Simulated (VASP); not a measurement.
Here is the system:

```
GeSe
1.0
   11.25603     0.00000     0.00000
    0.00000     3.78719     0.00000
    0.00000     0.00000     4.66436
Ge Se
4 4
Direct
  0.12910   0.25000   0.11900
  0.87090   0.75000   0.88100
  0.37090   0.75000   0.61900
  0.62910   0.25000   0.38100
  0.84928   0.25000   0.51547
  0.15072   0.75000   0.48453
  0.65072   0.75000   0.01547
  0.34928   0.25000   0.98453
```

These are PBE GGA, VASP's PBE PAW potentials (set 64) (plane waves; VASP) values and carry that method's errors. Numerical set-up: 300 eV cut-off, 1×3×3 Γ-centred mesh, Gaussian smearing of 0.010 eV, potentials Ge_d Se.

At this cut-off the stress carries a Pulay error, which pulls relaxed volumes low.

### Question
Give the stress tensor in GPa (positive for a compressed cell).

### Answer

```
1.63  0.00  0.00
0.00  3.80  0.00
0.00  0.00  0.06
```
The pressure is its mean diagonal, 1.83 GPa.

The structure comes from a computed database's GeSe entry; how it stands against other phases isn't given here. The cell was not relaxed at this level. The k-mesh is coarse (spacing up to 0.56 per Å, 2π included), so the numbers may not be converged in it.
